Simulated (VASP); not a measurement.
Level of theory: r2SCAN meta-GGA, VASP's PBE PAW potentials (set 64) (plane waves; VASP). Each cell was relaxed at this level, without spin-orbit coupling.

Which of these comes out without a gap?
(A) In, I4/mmm (139)
(B) BeS, F-43m (216)
(C) YN, Fm-3m (225)
(D) InP, F-43m (216)

A, In, I4/mmm (139). The others have gaps of 3.61 eV (BeS, F-43m (216)), 0.60 eV (YN, Fm-3m (225)), 1.04 eV (InP, F-43m (216)).
